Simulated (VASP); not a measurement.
# LiGeN (P1) in VASP: settings compared

The runs below take LiGeN through relaxation of cell and atoms, single point, with PBE, r2SCAN.

Everything below comes from runs of VASP 6.6.1. Logs are shortened: lines on timing, memory, paths and dates and some standing lists are left out, and cuts for length are marked.

## 1. The structure

The typed cell holds 12 atoms: a = 4.882 Å, b = 5.991 Å, c = 6.048 Å, α = 60.51°, β = 81.03°, γ = 86.09°.

The cell was built by a generator and needn't be a form met in nature.

## 2. Relaxation of cell and atoms, PBE

INCAR

```
SYSTEM = LiGeN
PREC = Accurate ; ENCUT = 520
EDIFF = 1E-6 ; ISMEAR = 0
SIGMA = 0.1 ; LREAL = .False.
LASPH = .True. ; NELM = 120
ALGO = Normal ; ISIF = 3
LWAVE = .False. ; LCHARG = .False.
GGA = PE ; IBRION = 2
NSW = 90 ; EDIFFG = -0.01
KPAR = 8
```

KPOINTS

```
Automatic mesh
0
Gamma
  6 6 6
  0 0 0
```

POSCAR

```
LiGeN
1.0
    4.8818749900      0.0000000000      0.0000000000
    0.4083510100      5.9769915200      0.0000000000
    0.9425744900      2.9194221000      5.2118690200
Li Ge N
4 4 4
Direct
    0.9970340800      0.4892469300      0.0265068800
    0.0051697500      0.4538203000      0.5459595800
    0.0071850900      0.9722049200      0.5229717300
    0.0076048600      0.9730739700      0.0441276200
    0.5369854900      0.7916019400      0.4487152300
    0.5348466900      0.7884494900      0.9462460200
    0.5291503200      0.2871513300      0.9499325600
    0.5387284400      0.2916974900      0.4463447800
    0.7398327100      0.6242058300      0.7516159800
    0.7457793000      0.6275806200      0.2529304300
    0.7491459700      0.1268952700      0.2482588100
    0.7428984200      0.1255655600      0.7547299900
```

Potentials or basis: VASP PAW PBE potentials, release 64 (Li_sv, Ge_d, N).

Run with:

```sh
> cat potpaw_PBE.64/Li_sv/POTCAR potpaw_PBE.64/Ge_d/POTCAR potpaw_PBE.64/N/POTCAR > POTCAR
> mpirun -np 8 vasp_std > vasp.out
```

OUTCAR:

```text
SYSTEM = LiGeN
   PREC = Accurate
   ENCUT = 520
   EDIFF = 1E-6
   ISMEAR = 0
   LREAL = .False.
   LASPH = .True.
   NELM = 120
   ISIF = 3
   GGA = PE
   IBRION = 2
   NSW = 90
   EDIFFG = -0.01

 ion  position               nearest neighbor table
   1  0.997  0.489  0.027-   9 2.05  10 2.13   6 2.73
   2  0.005  0.454  0.546-  12 2.12  10 2.13
   3  0.007  0.972  0.523-  11 2.05
   4  0.008  0.973  0.044-  11 2.11  12 2.13  10 2.19
   5  0.537  0.792  0.449-   9 1.99  10 2.01  11 2.02
   6  0.535  0.788  0.946-   9 2.00  12 2.02  10 2.03   1 2.73
   7  0.529  0.287  0.950-  12 2.01   9 2.02  11 2.02
   8  0.539  0.292  0.446-  10 2.01  12 2.02  11 2.03
   9  0.740  0.624  0.752-   5 1.99   6 2.00   7 2.02   1 2.05
  10  0.746  0.628  0.253-   8 2.01   5 2.01   6 2.03   1 2.13   2 2.13   4 2.19
  11  0.749  0.127  0.248-   5 2.02   7 2.02   8 2.03   3 2.05   4 2.11
  12  0.743  0.126  0.755-   7 2.01   6 2.02   8 2.02   2 2.12   4 2.13

  LATTYP: Found a triclinic cell.
 ALAT       =     6.0661111238
 B/A-ratio  =     1.7195289912
 C/A-ratio  =     1.1796264977
 COS(alpha) =     0.0039125165
 COS(beta)  =     0.3716583239
 COS(gamma) =     0.8669279094

  Lattice vectors:

 A1 = (  -0.5342234800,   3.0575694200,  -5.2118690200)
 A2 = (  -0.1258724700,   9.0345609400,  -5.2118690200)
 A3 = (   3.9393005000,  -2.9194221000,  -5.2118690200)

Analysis of symmetry for initial positions (statically):
=====================================================================
 Subroutine PRICEL returns:
 Original cell was already a primitive cell.

 Routine SETGRP: Setting up the symmetry group for a
 triclinic supercell.

 Subroutine GETGRP returns: Found  1 space group operations
 (whereof  1 operations were pure point group operations)
 out of a pool of  2 trial point group operations.

The static configuration has the point symmetry C_1 .

Analysis of symmetry for dynamics (positions and initial velocities):
=====================================================================
 Subroutine PRICEL returns:
 Original cell was already a primitive cell.

 Routine SETGRP: Setting up the symmetry group for a
 triclinic supercell.

 Subroutine GETGRP returns: Found  1 space group operations
 (whereof  1 operations were pure point group operations)
 out of a pool of  2 trial point group operations.

The dynamic configuration has the point symmetry C_1 .

 Subroutine INISYM returns: Found  1 space group operations
[... 134 lines left out ...]
   IALGO  =     38    algorithm
   IMIX   =      4    mixing-type and parameters
     AMIX     =   0.40;   BMIX     =  1.00
     AMIX_MAG =   1.60;   BMIX_MAG =  1.00
  volume/ion in A,a.u.               =      12.67        85.52
  Fermi-wavevector in a.u.,A,eV,Ry     =   1.364211  2.577984 25.321407  1.861071
  Thomas-Fermi vector in A             =   2.490546
   LORBIT       =      0    0 simple, 1 ext, 2 COOP (PROOUT), +10 PAW based schemes
   GGA     = PE    functional components
   LHFCALC =     F    Hartree Fock is set to
   AEXX    =    0.0000 exact exchange contribution
   IVDW    =     0    specifies the selected vdW correction
   LEPSILON=     F    determine dielectric tensor
   LRPA    =     F    only Hartree local field effects (RPA)
 conjugate gradient relaxation of ions
 non-spin polarized calculation
 Gauss-broadening in eV      SIGMA  =   0.10
  energy-cutoff  :      520.00
  volume of cell :      152.08
 maximum number of plane-waves:      4115
   NGX = 19   NGY = 23   NGZ = 23

--------------------------------------- Ionic step        1  -------------------------------------------

 number of electron      88.0000020 magnetization

 Free energy of the ion-electron system (eV)
  ---------------------------------------------------
  ext. energy  EPLUGINS =         0.00000000
  ---------------------------------------------------
  free energy    TOTEN  =       -62.56947710 eV

  energy without entropy =      -62.56947710  energy(sigma->0) =      -62.56947710

------------------------ aborting loop because EDIFF is reached ----------------------------------------

  FORCE on cell =-STRESS in cart. coord.  units (eV):
  Direction    XX          YY          ZZ          XY          YZ          ZX
  --------------------------------------------------------------------------------------
  -------------------------------------------------------------------------------------
  Total       -0.1891829      0.8261294     -0.9836345     -0.1949561     -0.0369291     -0.1156837
  in kB       -1.9931027      8.7035391    -10.3629058     -2.0539247     -0.3890596     -1.2187649
  external PRESSURE =      -1.2174898 kB  Pullay stress =       0.0000000 kB
[... 119 lines left out ...]
  FREE ENERGIE OF THE ION-ELECTRON SYSTEM (eV)
  ---------------------------------------------------
  free  energy   TOTEN  =       -62.6016017829 eV

  energy  without entropy=      -62.6016017829  energy(sigma->0) =      -62.60160178

[... ionic steps 4 to 37 ...]

--------------------------------------- Ionic step       38  -------------------------------------------

 number of electron      88.0000009 magnetization

------------------------ aborting loop because EDIFF is reached ----------------------------------------
[... 87 lines left out ...]
--------------------------------------- Ionic step       40  -------------------------------------------

 number of electron      88.0000008 magnetization

 Free energy of the ion-electron system (eV)
  ---------------------------------------------------
  ext. energy  EPLUGINS =         0.00000000
  ---------------------------------------------------
  free energy    TOTEN  =       -62.75082361 eV

  energy without entropy =      -62.75082361  energy(sigma->0) =      -62.75082361

 E-fermi :   5.0070     XC(G=0): -10.3872

 val. band max:        4.5153784150   @ k =   0.5000   0.3333   0.5000
 cond. band min:       5.7696536526   @ k =   0.0000   0.0000   0.0000
 fundamental gap:      1.2542752376
 Fermi energy:         5.0070145783

 k-point     1 :       0.0000    0.0000    0.0000
  band No.  band energies     occupation
      1     -40.5405      2.00000
      2     -40.5251      2.00000
      3     -40.5234      2.00000
      4     -40.5233      2.00000
      5     -19.4857      2.00000
      6     -19.4854      2.00000
[... 1309 lines left out ...]
     51      10.0717      0.00000
     52      11.4121      0.00000

 [... further k-points ...]
[... 5 lines left out ...]
  --------------------------------------------------------------------------------------
  -------------------------------------------------------------------------------------
  Total       -0.0052232     -0.0298549     -0.0229360     -0.0027738      0.0000585      0.0475370
  in kB       -0.0564300     -0.3225465     -0.2477968     -0.0299674      0.0006321      0.5135806
  external PRESSURE =      -0.2089244 kB  Pullay stress =       0.0000000 kB
[... 27 lines left out ...]
  FREE ENERGIE OF THE ION-ELECTRON SYSTEM (eV)
  ---------------------------------------------------
  free  energy   TOTEN  =       -62.7508236099 eV

  energy  without entropy=      -62.7508236099  energy(sigma->0) =      -62.75082361

 reached required accuracy - stopping structural energy minimisation
```

CONTCAR:

```text
LiGeN
   1.00000000000000
     4.7095868696032994   -0.1439149228754301   -0.3205954953218243
     0.2158843232777758    6.0176689170124185    0.0294971045768280
     0.4781319715611783    2.9645100064223273    5.2162350086569491
  Li              Ge              N
     4     4     4
Direct
     0.0103389232823480    0.4615606567984095    0.0781117384807105
     0.0104840243406610    0.4620735218517248    0.5778668445449419
     0.0105584782011020    0.9620102714206462    0.5780865847217932
     0.0104160914393586    0.9617072361200717    0.0779634871920020
     0.5301887919519812    0.7965750419666945    0.4119363255294712
     0.5298513681347439    0.7965618293446103    0.9119466553345417
     0.5300726646861645    0.2965107231064486    0.9119603392696791
     0.5299615479664209    0.2966254115047401    0.4118900194932954
     0.7430151237888711    0.6295025960923449    0.7446477136940347
     0.7431690759313451    0.6295295461724487    0.2445970116840711
     0.7432251490535169    0.1294198373050594    0.2447289234045054
     0.7430798812234953    0.1294169783167994    0.7446039666509470

  0.00000000E+00  0.00000000E+00  0.00000000E+00
  0.00000000E+00  0.00000000E+00  0.00000000E+00
  0.00000000E+00  0.00000000E+00  0.00000000E+00
  0.00000000E+00  0.00000000E+00  0.00000000E+00
  0.00000000E+00  0.00000000E+00  0.00000000E+00
  0.00000000E+00  0.00000000E+00  0.00000000E+00
  0.00000000E+00  0.00000000E+00  0.00000000E+00
  0.00000000E+00  0.00000000E+00  0.00000000E+00
  0.00000000E+00  0.00000000E+00  0.00000000E+00
  0.00000000E+00  0.00000000E+00  0.00000000E+00
  0.00000000E+00  0.00000000E+00  0.00000000E+00
  0.00000000E+00  0.00000000E+00  0.00000000E+00
```

Wall time 30 min (8 MPI ranks of AMD EPYC 9R45 (Zen 5), shared host); peak memory 0.77 GiB.

The run converged, but some of its settings lie outside the range that counts as converged, so its numbers aren't taken as properties of the crystal.

What came out:

| Item | Value |
| --- | --- |
| Free energy | -62.7508 eV |
| Relaxed volume | 12.36 Å³/atom |
| Relaxed cell | a = 4.723 Å, b = 6.022 Å, c = 6.019 Å, α = 60.05°, β = 89.69°, γ = 89.72° |
| Space group after relaxing (to 0.05 Å) | P3m1 (No. 156) |
| Energy gained by relaxing | 15.1 meV/atom |
| Ionic steps | 40 |
| Largest force after relaxing | 0.010 eV/Å |
| Band gap on the k mesh | 1.25 eV |

Caveat: the cutoff is under 1.25 times the usual one of these potentials, so pressure, stress and relaxed cells hold a basis-set (Pulay) error.

## 3. Relaxation of cell and atoms, PBE

This run uses another cell than the first one, of 12.36 Å³/atom, 0.975 times its volume.

INCAR

```
SYSTEM = LiGeN
PREC = Accurate ; ENCUT = 520
EDIFF = 1E-7 ; ISMEAR = 0
SIGMA = 0.1 ; LREAL = .False.
LASPH = .True. ; NELM = 120
ALGO = Normal ; ISIF = 3
LWAVE = .False. ; LCHARG = .False.
GGA = PE ; IBRION = 2
NSW = 60 ; EDIFFG = -0.005
POTIM = 0.3 ; KPAR = 8
```

KPOINTS is that of step 2.

POSCAR

```
LiGeN                                   
1.0
    4.7095868696     -0.1439149229     -0.3205954953
    0.2158843233      6.0176689170      0.0294971046
    0.4781319716      2.9645100064      5.2162350087
  Li              Ge              N             
     4     4     4
Direct
     0.0103389232823480    0.4615606567984095    0.0781117384807105
     0.0104840243406610    0.4620735218517248    0.5778668445449419
     0.0105584782011020    0.9620102714206462    0.5780865847217932
     0.0104160914393586    0.9617072361200717    0.0779634871920020
     0.5301887919519812    0.7965750419666945    0.4119363255294712
     0.5298513681347439    0.7965618293446103    0.9119466553345417
     0.5300726646861645    0.2965107231064486    0.9119603392696791
     0.5299615479664209    0.2966254115047401    0.4118900194932954
     0.7430151237888711    0.6295025960923449    0.7446477136940347
     0.7431690759313451    0.6295295461724487    0.2445970116840711
     0.7432251490535169    0.1294198373050594    0.2447289234045054
     0.7430798812234953    0.1294169783167994    0.7446039666509470
```

Potentials or basis: VASP PAW PBE potentials, release 64 (Li_sv, Ge_d, N).

Run with:

```sh
> cat potpaw_PBE.64/Li_sv/POTCAR potpaw_PBE.64/Ge_d/POTCAR potpaw_PBE.64/N/POTCAR > POTCAR
> mpirun -np 8 vasp_std > vasp.out
```

Run time: 7.6 min. Hardware: 8 MPI ranks of AMD EPYC 9R45 (Zen 5), shared host; peak memory 0.77 GiB.

These settings aren't checked as converged: the numbers below hold their error.

Results:

- Free energy: -62.7551 eV
- Relaxed volume: 12.39 Å³/atom
- Relaxed cell: a = 4.730 Å, b = 6.023 Å, c = 6.023 Å, α = 60.01°, β = 89.86°, γ = 89.84°
- Space group after relaxing (to 0.05 Å): P3m1 (No. 156)
- Energy gained by relaxing: 0.0 meV/atom
- Ionic steps: 9
- Largest force after relaxing: 0.004 eV/Å
- Band gap on the k mesh: 1.27 eV

Caveat: the cutoff is under 1.25 times the usual one of these potentials, so pressure, stress and relaxed cells hold a basis-set (Pulay) error.

(Part 1 of 2 ends here.)
